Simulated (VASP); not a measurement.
A convergence study with VASP on BP (zinc blende): a few settings are varied, all else stays as given below, so the limit is that of these other settings.

```yaml
crystal:
  lattice:
    - [0.00000, 2.27000, 2.27000]
    - [2.27000, 0.00000, 2.27000]
    - [2.27000, 2.27000, 0.00000]
  atoms:
    - { symbol: B, position: [0.00000, 0.00000, 0.00000] }
    - { symbol: P, position: [0.25000, 0.25000, 0.25000] }
```

All values below come from LDA (Ceperley-Alder, Perdew-Zunger), VASP's LDA PAW potentials (set 64) (plane waves; VASP). The last row used: 700 eV cut-off, 17×17×17 Γ-centred mesh, second-order Methfessel-Paxton smearing of 0.40 eV, potentials B P.

Gaps are read on the run's mesh, which can miss a band edge.

| setting | E (eV/atom) | pressure (GPa) | gap on the mesh (eV) | irreducible k-points |
|---|---|---|---|---|
| ISMEAR = -1, SIGMA = 0.01, 5×5×5 mesh | -7.1677 | -5.15 | 1.179 | 10 |
| ISMEAR = -1, SIGMA = 0.1, 5×5×5 mesh | -7.1676 | -5.15 | 1.179 | 10 |
| ISMEAR = 0, SIGMA = 0.01, 5×5×5 mesh | -7.1677 | -5.15 | 1.179 | 10 |
| ISMEAR = 0, SIGMA = 0.2, 5×5×5 mesh | -7.1677 | -5.15 | 1.179 | 10 |
| ISMEAR = 1, SIGMA = 0.05, 5×5×5 mesh | -7.1677 | -5.15 | 1.179 | 10 |
| ISMEAR = 1, SIGMA = 0.2, 5×5×5 mesh | -7.1676 | -5.15 | 1.179 | 10 |
| ISMEAR = 2, SIGMA = 0.05, 5×5×5 mesh | -7.1677 | -5.15 | 1.179 | 10 |
| ISMEAR = 2, SIGMA = 0.2, 5×5×5 mesh | -7.1676 | -5.15 | 1.179 | 10 |
| ISMEAR = -1, SIGMA = 0.01, 11×11×11 mesh | -7.1943 | -5.50 | 1.226 | 56 |
| ISMEAR = -1, SIGMA = 0.2, 11×11×11 mesh | … | -5.51 | … | 56 |
| ISMEAR = 0, SIGMA = 0.01, 11×11×11 mesh | -7.1943 | -5.50 | 1.226 | 56 |
| ISMEAR = 0, SIGMA = 0.4, 11×11×11 mesh | -7.1942 | -5.50 | 1.226 | 56 |
| ISMEAR = 1, SIGMA = 0.05, 11×11×11 mesh | -7.1943 | -5.50 | 1.226 | 56 |
| ISMEAR = 1, SIGMA = 0.4, 11×11×11 mesh | -7.1942 | -5.50 | 1.226 | 56 |
| ISMEAR = 2, SIGMA = 0.05, 11×11×11 mesh | -7.1943 | -5.50 | 1.226 | 56 |
| ISMEAR = 2, SIGMA = 0.4, 11×11×11 mesh | -7.1942 | -5.50 | 1.226 | 56 |
| ISMEAR = -1, SIGMA = 0.05, 17×17×17 mesh | -7.1943 | -5.50 | 1.186 | 165 |
| ISMEAR = -1, SIGMA = 0.2, 17×17×17 mesh | … | -5.51 | 1.186 | 165 |
| ISMEAR = 0, SIGMA = 0.1, 17×17×17 mesh | -7.1943 | -5.50 | 1.186 | 165 |
| ISMEAR = 0, SIGMA = 0.4, 17×17×17 mesh | -7.1943 | -5.50 | 1.186 | 165 |
| ISMEAR = 1, SIGMA = 0.1, 17×17×17 mesh | -7.1943 | -5.50 | 1.186 | 165 |
| ISMEAR = 1, SIGMA = 0.4, 17×17×17 mesh | -7.1943 | -5.51 | 1.186 | 165 |
| ISMEAR = 2, SIGMA = 0.1, 17×17×17 mesh | -7.1943 | -5.50 | 1.186 | 165 |
| ISMEAR = 2, SIGMA = 0.4, 17×17×17 mesh | -7.1943 | -5.50 | 1.186 | 165 |

### Question
What belongs in the gaps?

### Answer

- ISMEAR = -1, SIGMA = 0.2, 17×17×17 mesh, E (eV/atom): -7.1939
- ISMEAR = -1, SIGMA = 0.2, 11×11×11 mesh, E (eV/atom): -7.1938
- ISMEAR = -1, SIGMA = 0.2, 11×11×11 mesh, gap on the mesh (eV): 1.227

Left out are rungs that failed or repeat a setting and relaxations that didn't move; long series are thinned to 24 rows.

The compound is BP in the zinc blende structure. The cell was not relaxed at this level.
